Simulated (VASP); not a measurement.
# H16SO10 in VASP: a series of runs, part 3 of 3

VASP 6.6.1. The steps go on from the part before.

### 4 Single point, PBE+D3(BJ)

INCAR

```
SYSTEM = H16SO10
  ALGO = Normal
  EDIFF = 1E-6
  ENCUT = 520
  GGA = PE
  ISIF = 2
  ISMEAR = -1
  IVDW = 12
  LASPH = .TRUE.
  LCHARG = .FALSE.
  LREAL = Auto
  LWAVE = .FALSE.
  NBANDS = 60
  NELM = 60
  PREC = Accurate
  SIGMA = 0.02
```

KPOINTS

```
k-points
0
G
  1 1 1
  0 0 0
```

POSCAR

```
H16SO10
1.0
    7.4180710000      0.0000000000      0.0000000000
    0.0000000000      7.4180710000      0.0000000000
    0.0000000000      0.0000000000      7.4180710000
O H S
10 16 1
Direct
    0.2330390205      0.2430551015      0.8777079648
    0.1889305185      0.4544308082      0.2731977087
    0.5156866253      0.9628783548      0.8605336886
    0.8951518528      0.0742915510      1.0124464972
    0.5636640577      0.4336706942      0.3456019766
    0.8939520800      0.9720047166      0.3221861856
    0.5717658944      0.0605413456      0.5211327851
    0.1976794237      0.1342262699      0.4814593983
    0.8045353030      0.6881168972      0.6059257184
    0.8283015895      0.3657554639      0.6999393778
    0.2012922227      0.2334434383      0.7511791138
    0.3441595531      0.1663909661      0.8768317262
    0.1720528153      0.4165098986      0.1455769296
    0.1792110105      0.3320674607      0.3314203922
    0.4902352647      0.8358372412      0.8834641782
    0.5448181879      0.9594273228      0.7190818206
    0.8177462847      0.0903873797      0.9123396096
    1.0196586148      0.1053912803      0.9660058525
    0.6293684706      0.4134498039      0.2376628641
    0.4363802935      0.4714028755      0.3056185361
    0.8811994385      1.0336649514      0.2011034944
    0.9333019325      0.8566647583      0.2826071630
    0.5515315235      0.1840235824      0.4767951129
    0.6721289133      0.0280935569      0.4411389430
    0.2984064186      0.0443376722      0.4829153024
    0.0892684904      0.0717032770      0.4350726759
    0.8401914730      0.4988358833      0.5556026627
```

Potentials or basis: VASP PAW PBE potentials, release 64 (O, H, S).

Run with:

```
> cat potpaw_PBE.64/O/POTCAR potpaw_PBE.64/H/POTCAR potpaw_PBE.64/S/POTCAR > POTCAR
> mpirun -np 1 vasp_gam > vasp.out
```

OUTCAR:

```text
SYSTEM = H16SO10
   EDIFF = 1E-6
   ENCUT = 520
   GGA = PE
   ISIF = 2
   ISMEAR = -1
   IVDW = 12
   LASPH = .TRUE.
   LREAL = Auto
   NELM = 60
   PREC = Accurate
 IVDW          = 12

 ion  position               nearest neighbor table
   1  0.233  0.243  0.878-  11 0.97  12 1.00
   2  0.189  0.454  0.273-  13 1.00  14 1.01
   3  0.516  0.963  0.861-  15 0.98  16 1.07
   4  0.895  0.074  0.012-  17 0.95  18 1.01
   5  0.564  0.434  0.346-  19 0.95  20 1.03
   6  0.894  0.972  0.322-  22 0.95  21 1.01
   7  0.572  0.061  0.521-  24 0.98  23 0.98
   8  0.198  0.134  0.481-  26 0.99  25 1.00
   9  0.805  0.688  0.606-  27 1.48
  10  0.828  0.366  0.700-  27 1.46
  11  0.201  0.233  0.751-   1 0.97
  12  0.344  0.166  0.877-   1 1.00
  13  0.172  0.417  0.146-   2 1.00
  14  0.179  0.332  0.331-   2 1.01
[... 10 lines left out ...]
  25  0.298  0.044  0.483-   8 1.00
  26  0.089  0.072  0.435-   8 0.99
  27  0.840  0.499  0.556-  10 1.46   9 1.48

  LATTYP: Found a simple cubic cell.
 ALAT       =     7.4180710000

  Lattice vectors:

 A1 = (   7.4180710000,   0.0000000000,   0.0000000000)
 A2 = (   0.0000000000,   7.4180710000,   0.0000000000)
 A3 = (   0.0000000000,   0.0000000000,   7.4180710000)

Analysis of symmetry for initial positions (statically):
=====================================================================
 Subroutine PRICEL returns:
 Original cell was already a primitive cell.

 Routine SETGRP: Setting up the symmetry group for a
 simple cubic supercell.

 Subroutine GETGRP returns: Found  1 space group operations
 (whereof  1 operations were pure point group operations)
 out of a pool of 48 trial point group operations.

The static configuration has the point symmetry C_1 .

Analysis of symmetry for dynamics (positions and initial velocities):
=====================================================================
 Subroutine PRICEL returns:
 Original cell was already a primitive cell.

 Routine SETGRP: Setting up the symmetry group for a
 simple cubic supercell.

 Subroutine GETGRP returns: Found  1 space group operations
 (whereof  1 operations were pure point group operations)
 out of a pool of 48 trial point group operations.

The dynamic configuration has the point symmetry C_1 .

 Subroutine INISYM returns: Found  1 space group operations
 (whereof  1 operations are pure point group operations),
 and found     1 'primitive' translations

----------------------------------------------------------------------------------------

                                     Primitive cell

  volume of cell :     408.2000

  direct lattice vectors                    reciprocal lattice vectors
     7.418071000  0.000000000  0.000000000     0.134805935  0.000000000  0.000000000
     0.000000000  7.418071000  0.000000000     0.000000000  0.134805935  0.000000000
     0.000000000  0.000000000  7.418071000     0.000000000  0.000000000  0.134805935

  length of vectors
     7.418071000  7.418071000  7.418071000     0.134805935  0.134805935  0.134805935

  position of ions in fractional coordinates (direct lattice)
     0.233039021  0.243055101  0.877707965
     0.188930519  0.454430808  0.273197709
     0.515686625  0.962878355  0.860533689
     0.895151853  0.074291551  0.012446497
     0.563664058  0.433670694  0.345601977
     0.893952080  0.972004717  0.322186186
[... 19 lines left out ...]
     0.089268490  0.071703277  0.435072676
     0.840191473  0.498835883  0.555602663

  ion indices of the primitive-cell ions
   primitive index   ion index
                 1           1
                 2           2
                 3           3
                 4           4
                 5           5
                 6           6
[... 19 lines left out ...]
                26          26
                27          27

----------------------------------------------------------------------------------------

 KPOINTS: k-points

Automatic generation of k-mesh.
 Grid dimensions read from file:
 generate k-points for:    1    1    1

 Generating k-lattice:

  Cartesian coordinates                     Fractional coordinates (reciprocal lattice)
     0.134805935  0.000000000  0.000000000     1.000000000  0.000000000  0.000000000
     0.000000000  0.134805935  0.000000000     0.000000000  1.000000000  0.000000000
     0.000000000  0.000000000  0.134805935     0.000000000  0.000000000  1.000000000

  Length of vectors
     0.134805935  0.134805935  0.134805935

  Shift w.r.t. Gamma in fractional coordinates (k-lattice)
     0.000000000  0.000000000  0.000000000

 Subroutine IBZKPT returns following result:
 ===========================================

 Found      1 irreducible k-points:

 Following reciprocal coordinates:
            Coordinates               Weight
  0.000000  0.000000  0.000000      1.000000
   k-points           NKPTS =      1   k-points in BZ     NKDIM =      1   number of bands    NBANDS=     60
   number of dos      NEDOS =    301   number of ions     NIONS =     27
   total plane-waves  NPLWV = 175616
   dimension x,y,z NGX =    56 NGY =   56 NGZ =   56
   dimension x,y,z NGXF=   112 NGYF=  112 NGZF=  112
   ions per type =              10  16   1
   NGX,Y,Z   is equivalent  to a cutoff of  12.55, 12.55, 12.55 a.u.
   NGXF,Y,Z  is equivalent  to a cutoff of  25.10, 25.10, 25.10 a.u.
 SYSTEM =  H16SO10
   PREC   = accura    normal or accurate (medium, high low for compatibility)
   ISTART =      0    job   : 0-new  1-cont  2-samecut
   ICHARG =      2    charge: 1-file 2-atom 10-const
   ISPIN  =      1    spin polarized calculation?
   LNONCOLLINEAR =      F non collinear calculations
   LSORBIT =      F    spin-orbit coupling
   LASPH  =      T    aspherical Exc in radial PAW
   ENCUT  =  520.0 eV  38.22 Ry    6.18 a.u.  13.79 13.79 13.79*2*pi/ulx,y,z
   NELM   =     60;   NELMIN=  2; NELMDL= -5     # of ELM steps
   EDIFF  = 0.1E-05   stopping-criterion for ELM
   LREAL  =      T    real-space projection
   EDIFFG = 0.1E-04   stopping-criterion for IOM
   NSW    =      0    number of steps for IOM
   IBRION =     -1    ionic relax: 0-MD 1-quasi-New 2-CG
   NFREE  =      0    steps in history (QN), initial steepest desc. (CG)
   ISIF   =      2    stress and relaxation
   ISYM   =      2    0-nonsym 1-usesym 2-fastsym
   POTIM  = 0.5000    time-step for ionic-motion
   TEBEG  =    0.0;   TEEND  =   0.0 temperature during run
   PSTRESS=    0.0 pullay stress
   NELECT =      82.0000    total number of electrons
   NUPDOWN=      -1.0000    fix difference up-down
   EMIN   =  10.00;   EMAX   =-10.00  energy-range for DOS
   EFERMI =   0.00;   METHOD = LEGACY
   ISMEAR =    -1;   SIGMA  =   0.02  broadening in eV -4-tet -1-fermi 0-gaus
   EFERMI_NEDOS =   21; number of points for ismear=-14 and -15
   IALGO  =     38    algorithm
   IMIX   =      4    mixing-type and parameters
     AMIX     =   0.40;   BMIX     =  1.00
     AMIX_MAG =   1.60;   BMIX_MAG =  1.00
  volume/ion in A,a.u.               =      15.12       102.02
  Fermi-wavevector in a.u.,A,eV,Ry     =   0.958786  1.811843 12.507442  0.919271
  Thomas-Fermi vector in A             =   2.087925
   LORBIT       =      0    0 simple, 1 ext, 2 COOP (PROOUT), +10 PAW based schemes
   GGA     = PE    functional components
   LHFCALC =     F    Hartree Fock is set to
   AEXX    =    0.0000 exact exchange contribution
   IVDW    =    12    specifies the selected vdW correction
   LEPSILON=     F    determine dielectric tensor
   LRPA    =     F    only Hartree local field effects (RPA)
 non-spin polarized calculation
  energy-cutoff  :      520.00
  volume of cell :      408.20
 maximum number of plane-waves:      5534
 NGX is ok and might be reduce to    54
   NGX = 27   NGY = 27   NGZ = 27

 number of electron      81.9999989 magnetization

 Free energy of the ion-electron system (eV)
  ---------------------------------------------------
  ext. energy  EPLUGINS =         0.00000000
  ---------------------------------------------------
  free energy    TOTEN  =      -133.74341950 eV

  energy without entropy =     -133.74341950  energy(sigma->0) =     -133.74341950

 E-fermi :  -3.7365     XC(G=0):  -5.7246

 val. band max:       -4.2537055132   @ k =   0.0000   0.0000   0.0000
 cond. band min:      -1.1604732164   @ k =   0.0000   0.0000   0.0000
 fundamental gap:      3.0932322969
 Fermi energy:        -3.7365058084

 k-point     1 :       0.0000    0.0000    0.0000
  band No.  band energies     occupation
      1     -25.3527      2.00000
      2     -23.1804      2.00000
      3     -23.0618      2.00000
      4     -22.9219      2.00000
      5     -22.7950      2.00000
      6     -22.6391      2.00000
[... 45 lines left out ...]
     52       5.0267      0.00000
     53       5.2213      0.00000
 [bands above 53 left out]

------------------------ aborting loop because EDIFF is reached ----------------------------------------

 Edisp (eV)   -0.80405

 E8    (eV) :    -0.1800

  FORCE on cell =-STRESS in cart. coord.  units (eV):
  Direction    XX          YY          ZZ          XY          YZ          ZX
  --------------------------------------------------------------------------------------
  -------------------------------------------------------------------------------------
  Total      -3.72585    -3.85532    -0.56272     0.74713    -1.36718     1.16255
  in kB     -14.62390   -15.13207    -2.20868     2.93249    -5.36615     4.56300
  external pressure =      -10.65 kB  Pullay stress =        0.00 kB

 VOLUME and BASIS-vectors are now :
 -----------------------------------------------------------------------------
  energy-cutoff  :      520.00
  volume of cell :      408.20
      direct lattice vectors                 reciprocal lattice vectors
     7.418071000  0.000000000  0.000000000     0.134805935  0.000000000  0.000000000
     0.000000000  7.418071000  0.000000000     0.000000000  0.134805935  0.000000000
     0.000000000  0.000000000  7.418071000     0.000000000  0.000000000  0.134805935

 POSITION                                       TOTAL-FORCE (eV/Angst)
 -----------------------------------------------------------------------------------
      1.72870      1.80300      6.51090         0.664504     -0.568965      0.341171
      1.40150      3.37100      2.02660         0.003904     -1.142825     -0.705263
      3.82540      7.14270      6.38350         0.400091     -0.454166     -2.455119
      6.64030      0.55110      0.09233         2.264541      0.491895     -0.371710
      4.18130      3.21700      2.56370        -1.719537      0.320305      0.709408
      6.63140      7.21040      2.39000        -0.257461      1.113246      0.829734
[... 19 lines left out ...]
      0.66220      0.53190      3.22740        -0.181814     -0.277667     -0.000196
      6.23260      3.70040      4.12150        -0.201090      1.156264      0.694712
 -----------------------------------------------------------------------------------
    total drift:                               -0.000347     -0.000916      0.001014

  FREE ENERGIE OF THE ION-ELECTRON SYSTEM (eV)
  ---------------------------------------------------
  free  energy   TOTEN  =      -134.5474723172 eV

  energy  without entropy=     -134.5474723172  energy(sigma->0) =     -134.54747232
```

Run time: 28 s. Hardware: 1 thread of Intel Xeon 6975P-C (Granite Rapids), shared host; peak memory 0.4 GiB.

What came out:

| Item | Value |
| --- | --- |
| Free energy | -134.5475 eV |
| Pressure | -1.1 GPa |
| Largest force | 2.529 eV/Å |
| Band gap on the k mesh | 3.09 eV, direct |
| Dispersion energy per atom | -0.030 eV |

Forces in eV/Å, atoms in the order of the input:
```
O    0.665 -0.569  0.341
O    0.004 -1.143 -0.705
O    0.400 -0.454 -2.455
O    2.265  0.492 -0.372
O   -1.720  0.320  0.709
O   -0.257  1.113  0.830
O   -0.038  0.425 -0.829
O    0.488 -0.391  0.096
O    0.248 -1.281 -0.343
O    0.014  0.162 -0.269
H   -0.399  0.126 -0.625
H   -0.449  0.069  0.398
H    0.144  0.505  0.385
H    0.329  0.576  0.302
H   -0.011  0.196  0.287
H   -0.382  0.698  2.334
H   -1.248  0.061 -1.013
H   -0.810  0.041  0.378
H    0.630 -0.196 -1.143
H    0.775 -0.464  0.443
H   -0.076 -0.030  0.088
H    0.222 -1.271  0.056
H   -0.290  0.185  0.422
H    0.491 -0.821  0.118
H   -0.610  0.771 -0.127
H   -0.182 -0.278  0.000
S   -0.201  1.156  0.695
```

Levels at points of the mesh, in eV from the valence-band top:
```csv
k point,band 37,band 38,band 39,band 40,band 41,band 42,band 43,band 44,band 45,band 46
"(0.00, 0.00, 0.00)",-0.55,-0.48,-0.38,-0.33,0.00,3.09,4.88,6.66,7.23,7.30
```
